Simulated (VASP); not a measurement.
All values below come from PBEsol GGA, VASP's PBE PAW potentials (set 64) (plane waves; VASP).

VASP ran on this input.

File KPOINTS:
```
Automatic mesh
0
Gamma
3 3 3
0 0 0
```

**POSCAR**
```
CrHgF6
1
    2.6229720000     1.5143730000     4.8643650000
   -2.6229720000     1.5143730000     4.8643650000
    0.0000000000    -3.0287470000     4.8643650000
F Cr Hg
6 1 1
Direct
  0.2561700000   0.6070540000   0.9195320000
  0.9419190000   0.2309100000   0.6212280000
  0.6207260000   0.9167310000   0.2478540000
  0.7491630000   0.3880500000   0.0726490000
  0.0627800000   0.7678720000   0.3857300000
  0.3838820000   0.0808270000   0.7557020000
 -0.0112540000  -0.0034400000   0.0020590000
  0.4966150000   0.5119950000   0.4952450000
```

INCAR:
```
! general
SYSTEM =CrHgF6
PREC   =Accurate
ENCUT  =400
LREAL  =.FALSE.
LASPH  =.TRUE.

! electronic loop
EDIFF  =1E-6
NELM   =100
ALGO   =Normal
LMAXMIX=6

! smearing
ISMEAR =0
SIGMA  =0.1

! functional
GGA    =PS

! spin
ISPIN  =2
MAGMOM =0.0 0.0 0.0 0.0 0.0 0.0 3.0 0.0

! ions
ISIF   =2

! output
LWAVE  =.FALSE.
LCHARG =.FALSE.
LORBIT =11
```

POTCAR, in this order: F Cr_pv Hg (PBE.64 set). Program: vasp_std.

Problem. What will the output report for the number of irreducible k-points (NKPTS), largest plane-wave count, number of space-group operations, FFT grid (NGX, NGY, NGZ)?

Solution. 
```
Quantity                                      Result
--------------------------------------  ------------
number of irreducible k-points (NKPTS)            14
largest plane-wave count                        2139
number of space-group operations                   1
FFT grid (NGX, NGY, NGZ)                40 × 40 × 40
```

The structure comes from a measured CrHgF6 entry of the Crystallography Open Database, whose conditions weren't checked. The cell was not relaxed at this level, atoms are displaced from their ideal sites.
